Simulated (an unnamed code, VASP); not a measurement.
# Cross-check of Al24H38O19 between VASP and the unnamed code

One calculation is typed for both programs; each brings its own data sets. How far apart do they land? Of the first pair: The structure shown is the start of the unnamed-code relaxation below; VASP solves that cell, so the two are compared at the walk's first step.

Main program and level: unnamed code; plane waves, with VASP 6.6.1 beside it; PBE with D3(BJ).

## Step 1: The starting structure

The cell holds 162 atoms: 48 Al, 38 O and 76 H. Cell: a = 12.150 Å, b = 11.455 Å, c = 15.088 Å, α = 90.0°, β = 90.0°, γ = 90.0°. It derives from Al (Al(110), 4 layers of 3 x 4 atoms, a = 4.05 A). The structure's axis is c.

## Step 2: unnamed code: relaxation, PBE with D3(BJ)

The unnamed code runs on its default PAW (the set named soft_2) files.

The two programs are compared at the cell with which this relaxation starts, whose forces are those of its first step.

input.yaml reads:

```yaml
crystal:
  lattice:
    - [12.15, 0.0, 0.0]
    - [0.0, 11.45513, 0.0]
    - [0.0, 0.0, 15.08778]
  atoms:
    - { symbol: Al, position: [0.16667, 0.125, 0.0] }
    - { symbol: Al, position: [0.5, 0.125, 0.0] }
    - { symbol: Al, position: [0.83333, 0.125, 0.0] }
    - { symbol: Al, position: [0.16667, 0.375, 0.0] }
    - { symbol: Al, position: [0.5, 0.375, 0.0] }
    - { symbol: Al, position: [0.83333, 0.375, 0.0] }
    - { symbol: Al, position: [0.16667, 0.625, 0.0] }
    - { symbol: Al, position: [0.5, 0.625, 0.0] }
    - { symbol: Al, position: [0.83333, 0.625, 0.0] }
    - { symbol: Al, position: [0.16667, 0.875, 0.0] }
    - { symbol: Al, position: [0.5, 0.875, 0.0] }
    - { symbol: Al, position: [0.83333, 0.875, 0.0] }
    - { symbol: Al, position: [0.0, 0.0, 0.0949] }
    - { symbol: Al, position: [0.33333, 0.0, 0.0949] }
    - { symbol: Al, position: [0.66667, 0.0, 0.0949] }
    - { symbol: Al, position: [0.0, 0.25, 0.0949] }
    - { symbol: Al, position: [0.33333, 0.25, 0.0949] }
    - { symbol: Al, position: [0.66667, 0.25, 0.0949] }
    - { symbol: Al, position: [0.0, 0.5, 0.0949] }
    - { symbol: Al, position: [0.33333, 0.5, 0.0949] }
    - { symbol: Al, position: [0.66667, 0.5, 0.0949] }
    - { symbol: Al, position: [0.0, 0.75, 0.0949] }
    - { symbol: Al, position: [0.33333, 0.75, 0.0949] }
    - { symbol: Al, position: [0.66667, 0.75, 0.0949] }
    - { symbol: Al, position: [0.16667, 0.125, 0.18981] }
    - { symbol: Al, position: [0.5, 0.125, 0.18981] }
    - { symbol: Al, position: [0.83333, 0.125, 0.18981] }
    - { symbol: Al, position: [0.16667, 0.375, 0.18981] }
    - { symbol: Al, position: [0.5, 0.375, 0.18981] }
    - { symbol: Al, position: [0.83333, 0.375, 0.18981] }
[... 126 atom lines left out ...]
    - { symbol: O, position: [0.41564, 0.51746, 0.83431] }
    - { symbol: H, position: [0.38066, 0.58793, 0.86147] }
    - { symbol: H, position: [0.4968, 0.51946, 0.8452] }
    - { symbol: O, position: [0.83924, 0.34417, 0.42453] }
    - { symbol: H, position: [0.91985, 0.36004, 0.43038] }
    - { symbol: H, position: [0.82745, 0.25923, 0.4125] }
kpoints:
  mp_grid: { grid: [1, 1, 1] }
hamiltonian:
  xc: pbe
  dispersion: d3bj
scf:
  occupations: { method: fermi_dirac, width: 0.05 }
output:
  forces: true
relax:
  f_tol: 0.05
  max_steps: 200
```

On the command line:

```bash
dft run input.yaml --threads 4 --pin off --max-ram 8192MiB --backend cpu --events-out ev --progress --plain --runs-dir out
```

Numbers of over 12 decimals in the logs are rounded to 6 here.

The log of the run:

```text
Engine: dft, x86_64-unknown-linux-gnu
Pseudopotentials: kind: paw
Pseudopotential: Al, paw, valence charge 3, recommended cutoff 420 eV (normal), Al.paw
Pseudopotential: O, paw, valence charge 6, recommended cutoff 420 eV (normal), O.paw
Pseudopotential: H, paw, valence charge 1, recommended cutoff 420 eV (normal), H.paw
Functional definition: PBE
  parameter kappa = 0.804
  parameter beta = 0.066725
  exchange = pbe_x(kappa = kappa, mu = beta*pi^2/3)
  correlation = pbe_c(beta = beta)
Crystal: 162 atoms, lattice volume = 2099.915 Å³
Basis set: ecut = 420 eV, 41065 PW (Γ), exchange–correlation on 180×160×216 points (8 copies of the dense FFT grid, shifted against one another)
Bands: 386, of which v1, the nominal top of the filled ones, is band 224 counted from 1 (223 counted from 0)
Symmetry: 1 space group operations
Space group: P1 (ITA 1), of the structure as read, at distance tolerance 1.3e-4 Å
k-points: 1
Non-local potential: Al, projectors of the file, l = 0: 2, l = 1: 2, l = 2: 1
Non-local potential: O, projectors of the file, l = 0: 2, l = 1: 2, l = 2: 1
Non-local potential: H, projectors of the file, l = 0: 2, l = 1: 1
PAW form: soft (Blöchl's): semilocal exchange-correlation on the pseudo side does not see the compensation charge
PAW one-centre angular grid: Al, 110 points (default); XC on 64 Gauss nodes
PAW one-centre angular grid: O, 110 points (default); XC on 64 Gauss nodes
PAW one-centre angular grid: H, 110 points (default); XC on 64 Gauss nodes
Initial density: superposition of atomic densities (neutral atoms: chi_scale 0, normalization atom), corrected by the library's trained network
Initial wavefunctions: pseudopotential atomic-orbital guess
Functional: x = pbe(κ = 0.804, μ = 0.219515), c = pbe(β = 0.066725)
SCF iter   1: F=—  HF=-48572.159130 eV  |F-HF|=—  |Δ(HF+E_count)|=         —  Δρ=4.97e-3  dr2=1.54e0  ethr=1.77e-3  ⟨swp⟩=6.0  Hψ=1655  notcnv=0  defer=129
preconditioner: auto → LDOS  [metal: Δε(μ)=0.020 eV  Ē_g=10.149 eV  σ=0.050 eV  W_gap=0.10  n_scr=328 (ndim 8)  ℏωp=15.6 eV  f_vac=0.126  D(μ)=46.63/eV (n_scr^D=288)  β→1.0]
SCF iter   2: F=—  HF=-48571.810118 eV  |F-HF|=—  |Δ(HF+E_count)|=   3.49e-1  Δρ=2.86e-3  dr2=3.17e-1  ethr=3.44e-4  ⟨swp⟩=3.0  Hψ=653  notcnv=0  defer=138
SCF iter   3: F=—  HF=-48571.796825 eV  |F-HF|=—  |Δ(HF+E_count)|=   1.33e-2  Δρ=2.02e-3  dr2=1.43e-1  ethr=7.08e-5  ⟨swp⟩=2.0  Hψ=480  notcnv=0  defer=138
SCF iter   4: F=—  HF=-48571.782557 eV  |F-HF|=—  |Δ(HF+E_count)|=   1.43e-2  Δρ=1.36e-3  dr2=6.63e-2  ethr=3.19e-5  ⟨swp⟩=3.0  Hψ=418  notcnv=0  defer=138
SCF iter   5: F=—  HF=-48571.771774 eV  |F-HF|=—  |Δ(HF+E_count)|=   1.08e-2  Δρ=4.86e-4  dr2=1.52e-2  ethr=1.48e-5  ⟨swp⟩=2.0  Hψ=680  notcnv=0  defer=132
SCF iter   6: F=—  HF=-48571.771835 eV  |F-HF|=—  |Δ(HF+E_count)|=   6.06e-5  Δρ=2.74e-4  dr2=3.59e-3  ethr=3.39e-6  ⟨swp⟩=2.0  Hψ=463  notcnv=0  defer=132
SCF iter   7: F=—  HF=-48571.771320 eV  |F-HF|=—  |Δ(HF+E_count)|=   5.15e-4  Δρ=1.13e-4  dr2=7.06e-4  ethr=8.01e-7  ⟨swp⟩=2.0  Hψ=462  notcnv=0  defer=132
SCF iter   8: F=—  HF=-48571.771295 eV  |F-HF|=—  |Δ(HF+E_count)|=   2.51e-5  Δρ=6.37e-5  dr2=2.11e-4  ethr=1.58e-7  ⟨swp⟩=2.0  Hψ=463  notcnv=0  defer=132
SCF iter   9: F=—  HF=-48571.771288 eV  |F-HF|=—  |Δ(HF+E_count)|=   7.45e-6  Δρ=3.46e-5  dr2=6.50e-5  ethr=4.70e-8  ⟨swp⟩=2.0  Hψ=461  notcnv=0  defer=132
SCF iter  10: F=-48571.771264 eV  HF=-48571.771281 eV  |F-HF|=1.69e-5  |Δ(HF+E_count)|=   7.00e-6  Δρ=1.96e-5  dr2=2.19e-5  ethr=1.40e-8  ⟨swp⟩=4.0  Hψ=827  notcnv=0
SCF 1 converged in 10 iterations: F = -48571.771264 eV  dr2 = 2.19e-5
  greatest PAW one-centre occupation: 0.868 electrons in one spin orbital (limit 2), on the O atom at site 123 (counted from 0), in its partial waves of l = 0
relax step   1: F+E_penalty+E_count = -48571.77126398 eV  Δ(F+E_penalty+E_count) = +0.000e0 eV  max|allowed force component| = 1.463e0 eV/Å  Δτ_max = 0.0000 Å  (10 SCF iters, dr2 threshold 6.25e-5 eV, accepted)
Initial density: handed on by an earlier stage of this run
Initial wavefunctions: those handed on with the density
iter 1 solved again at ethr=1.20e-3 eV; its pass at ethr=3.10e-3 eV (dr2=5.39e0 eV) is discarded
SCF iter   1: F=—  HF=-48576.316255 eV  |F-HF|=—  |Δ(HF+E_count)|=         —  Δρ=1.34e-2  dr2=5.43e0  ethr=1.20e-3  ⟨swp⟩=1.0  Hψ=1587  notcnv=0  defer=105
preconditioner: auto → LDOS  [metal: Δε(μ)=0.050 eV  Ē_g=10.180 eV  σ=0.050 eV  W_gap=0.25  n_scr=328 (ndim 8)  ℏωp=15.6 eV  f_vac=0.127  D(μ)=53.24/eV (n_scr^D=352)  β→1.0]
SCF iter   2: F=—  HF=-48576.018917 eV  |F-HF|=—  |Δ(HF+E_count)|=   2.97e-1  Δρ=4.93e-3  dr2=6.62e-1  ethr=1.20e-3  ⟨swp⟩=2.0  Hψ=399  notcnv=0  defer=105
SCF iter   3: F=—  HF=-48575.937477 eV  |F-HF|=—  |Δ(HF+E_count)|=   8.14e-2  Δρ=2.99e-3  dr2=4.00e-1  ethr=1.48e-4  ⟨swp⟩=3.0  Hψ=695  notcnv=0  defer=136
[...]
- { symbol: H, position: [0.252908, 0.263196, 0.662739] }
    - { symbol: H, position: [0.127745, 0.236214, 0.647022] }
    - { symbol: O, position: [0.360369, 0.218870, 0.733392] }
    - { symbol: H, position: [0.424619, 0.212849, 0.693141] }
    - { symbol: H, position: [0.375235, 0.283892, 0.775352] }
    - { symbol: O, position: [0.752611, 0.523445, 0.701944] }
    - { symbol: H, position: [0.717716, 0.544948, 0.644645] }
    - { symbol: H, position: [0.696663, 0.493789, 0.744177] }
    - { symbol: O, position: [0.174464, 0.900880, 0.476569] }
    - { symbol: H, position: [0.160979, 0.918250, 0.413732] }
    - { symbol: H, position: [0.178640, 0.814210, 0.478937] }
    - { symbol: O, position: [0.149995, 0.309328, 0.820727] }
    - { symbol: H, position: [0.164996, 0.391232, 0.804862] }
    - { symbol: H, position: [1.143271, 0.311168, 0.885861] }
    - { symbol: O, position: [0.935473, 0.650654, 0.697737] }
    - { symbol: H, position: [0.992950, 0.588807, 0.689783] }
    - { symbol: H, position: [0.865665, 0.606690, 0.707939] }
    - { symbol: O, position: [0.687050, 0.175152, 0.813122] }
    - { symbol: H, position: [0.630053, 0.133504, 0.847770] }
    - { symbol: H, position: [0.745085, 0.187995, 0.858503] }
    - { symbol: O, position: [0.492382, 0.460578, 0.572047] }
    - { symbol: H, position: [0.460596, 0.453509, 0.511454] }
    - { symbol: H, position: [0.506602, 0.377760, 0.587991] }
    - { symbol: O, position: [0.692320, 0.578097, 0.533048] }
    - { symbol: H, position: [0.617269, 0.544627, 0.535676] }
    - { symbol: H, position: [0.736726, 0.521523, 0.498166] }
    - { symbol: O, position: [0.159912, 0.297824, 0.451439] }
    - { symbol: H, position: [0.228354, 0.285486, 0.417773] }
    - { symbol: H, position: [0.181517, 0.298141, 0.515772] }
    - { symbol: O, position: [0.320818, 0.599747, 0.630523] }
    - { symbol: H, position: [0.289167, 0.582802, 0.689846] }
    - { symbol: H, position: [0.377446, 0.539361, 0.618549] }
    - { symbol: O, position: [0.052826, 0.480043, 0.629340] }
    - { symbol: H, position: [0.115452, 0.426386, 0.636951] }
    - { symbol: H, position: [-0.00928811, 0.427641, 0.616593] }
    - { symbol: O, position: [-0.00911938, 0.150095, 0.483145] }
[...]
- { symbol: O, position: [0.916374, 0.928871, 0.520867] }
[...]
- { symbol: O, position: [0.516902, 0.219383, 0.602603] }
[...]
- { symbol: O, position: [0.825371, 0.706472, 0.390871] }
[...]
- { symbol: O, position: [0.00994889, 0.189735, 0.713175] }
[...]
- { symbol: O, position: [0.621907, 0.410596, 0.821259] }
[...]
- { symbol: O, position: [0.322713, 0.068013, 0.867137] }
[...]
- { symbol: O, position: [0.032141, 0.442166, 0.358674] }
[...]
- { symbol: O, position: [0.806632, 0.923951, 0.353934] }
[...]
- { symbol: O, position: [0.386830, 0.935888, 0.484200] }
[...]
- { symbol: O, position: [-0.150040, 1.026693, 0.721582] }
[...]
- { symbol: O, position: [0.799329, 0.206283, 0.428086] }
[...]
- { symbol: O, position: [0.865988, 0.338081, 0.639414] }
[...]
- { symbol: O, position: [-0.078548, 0.831780, 0.797827] }
[...]
- { symbol: O, position: [0.190265, 0.659921, 0.489900] }
[...]
- { symbol: O, position: [0.541416, 0.828643, 0.863763] }
[...]
- { symbol: O, position: [0.529748, 0.049771, 0.917836] }
[...]
- { symbol: O, position: [0.242440, 0.537379, 0.795754] }
    - { symbol: H, position: [0.307041, 0.497401, 0.823096] }
    - { symbol: H, position: [0.215131, 0.590785, 0.841126] }
    - { symbol: O, position: [0.456400, 0.778438, 0.587151] }
    - { symbol: H, position: [0.403431, 0.720636, 0.611549] }
    - { symbol: H, position: [0.494658, 0.816943, 0.636835] }
    - { symbol: O, position: [0.404134, 0.395996, 0.853750] }
    - { symbol: H, position: [0.393825, 0.380292, 0.917420] }
    - { symbol: H, position: [0.484702, 0.409355, 0.845651] }
    - { symbol: O, position: [0.818888, 0.440597, 0.416666] }
    - { symbol: H, position: [0.780719, 0.461845, 0.361211] }
    - { symbol: H, position: [0.806373, 0.354134, 0.421766] }
```

The job ended after 14 min (4 threads of Intel Xeon Platinum 8488C (Sapphire Rapids), shared host; peak memory 2.7 GiB).

## Step 3: VASP: single point, PBE with D3(BJ), start cell, pair 1

The same cell, functional, mesh and smearing now go to VASP, with its own data sets.

Lines of VASP's logs that name or quote its potential files are left out.

INCAR reads:

```
SYSTEM = Al24H38O19
PREC = Accurate
ENCUT = 520
EDIFF = 1E-06
NELM = 120
ISMEAR = -1
SIGMA = 0.05
LREAL = Auto
ALGO = Normal
GGA = PE
IVDW = 12
NBANDS = 337
LORBIT = 11
LWAVE = .FALSE.
LCHARG = .FALSE.
ISIF = 2
LASPH = .TRUE.
GGA_COMPAT = .FALSE.
EFERMI = MIDGAP
```

POSCAR reads:

```
Al24H38O19
1.0
   12.1500000000      0.0000000000      0.0000000000
    0.0000000000     11.4551300000      0.0000000000
    0.0000000000      0.0000000000     15.0877800000
Al O H
48 38 76
Direct
    0.1666666667      0.1250007638      0.0000000000
    0.5000000000      0.1250007638      0.0000000000
    0.8333333333      0.1250007638      0.0000000000
    0.1666666667      0.3750022915      0.0000000000
    0.5000000000      0.3750022915      0.0000000000
    0.8333333333      0.3750022915      0.0000000000
    0.1666666667      0.6250038192      0.0000000000
    0.5000000000      0.6250038192      0.0000000000
    0.8333333333      0.6250038192      0.0000000000
    0.1666666667      0.8749966172      0.0000000000
    0.5000000000      0.8749966172      0.0000000000
    0.8333333333      0.8749966172      0.0000000000
    0.0000000000      0.0000000000      0.0948979903
    0.3333333333      0.0000000000      0.0948979903
    0.6666666667      0.0000000000      0.0948979903
    0.0000000000      0.2500015277      0.0948979903
    0.3333333333      0.2500015277      0.0948979903
    0.6666666667      0.2500015277      0.0948979903
    0.0000000000      0.5000030554      0.0948979903
    0.3333333333      0.5000030554      0.0948979903
    0.6666666667      0.5000030554      0.0948979903
    0.0000000000      0.7499958534      0.0948979903
    0.3333333333      0.7499958534      0.0948979903
    0.6666666667      0.7499958534      0.0948979903
    0.1666666667      0.1250007638      0.1898092363
    0.5000000000      0.1250007638      0.1898092363
    0.8333333333      0.1250007638      0.1898092363
    0.1666666667      0.3750022915      0.1898092363
    0.5000000000      0.3750022915      0.1898092363
    0.8333333333      0.3750022915      0.1898092363
[... 126 atom lines left out ...]
    0.5259588477      0.7505807442      0.5168885018
    0.5967736626      0.8313567808      0.5854605515
    0.3806584362      0.5879287271      0.8614719992
    0.4967983539      0.5194615862      0.8452005530
    0.9198518519      0.3600395631      0.4303814080
    0.8274485597      0.2592288346      0.4124993869
```

KPOINTS reads:

```
Automatic mesh
0
Gamma
1 1 1
0 0 0
```

Potentials, in the order of the species: Al, O and H (PBE family, release 64).

On the command line:

```bash
export OMP_NUM_THREADS=4
mpirun -np 1 vasp_gam
```

The log of the run:

```text
[banner, memory and clock lines left out]
running    1 mpi-ranks, on    1 nodes
[...]
Offloading initialized ...    1 GPUs detected
[...]
LDA part: xc-table for (Slater+PW92), standard interpolation
 POSCAR, INCAR and KPOINTS ok, starting setup
[...]
entering main loop
       N       E                     dE             d eps       ncg     rms          rms(c)
DAV:   1     0.301641003489E+04    0.30164E+04   -0.21464E+05   682   0.119E+03
DAV:   2    -0.349692111499E+03   -0.33661E+04   -0.31535E+04   843   0.257E+02
DAV:   3    -0.755800926415E+03   -0.40611E+03   -0.40001E+03   812   0.924E+01
DAV:   4    -0.766065579089E+03   -0.10265E+02   -0.10221E+02   780   0.159E+01
[...]
DAV:  19    -0.706218173628E+03   -0.12166E-06   -0.69219E-05   788   0.152E-02    0.122E-02
DAV:  20    -0.706218171521E+03    0.21068E-05   -0.15537E-05   748   0.794E-03    0.429E-03
DAV:  21    -0.706218171925E+03   -0.40405E-06   -0.51835E-06   780   0.452E-03
   1 F= -.72264374E+03 E0= -.72244669E+03  d E =-.394090E+00
```

From OUTCAR (step 3):

```text
  FREE ENERGIE OF THE ION-ELECTRON SYSTEM (eV)
  ---------------------------------------------------
  free  energy   TOTEN  =      -722.6437377807 eV

  energy  without entropy=     -722.2496476112  energy(sigma->0) =     -722.44669270
```

The run ends at a pressure of -2.12 GPa, with forces up to 1.6 eV/Å.

[end of part 1 of 2]

[Lines on the potential files, build, host, timing and source positions are cut from VASP's logs without a mark.]

[Logs are printed without paths, hosts, clocks, repeated set-up lines and the standing remarks that a program may print on its own settings, such as how far it seeks lower states.]

[Hosts, paths, dates, database ids (printed as entryN), source tags and the programs' standing remarks are cut or masked in the printed files.]

[VASP runs that did not converge can be left out without a line of their own.]
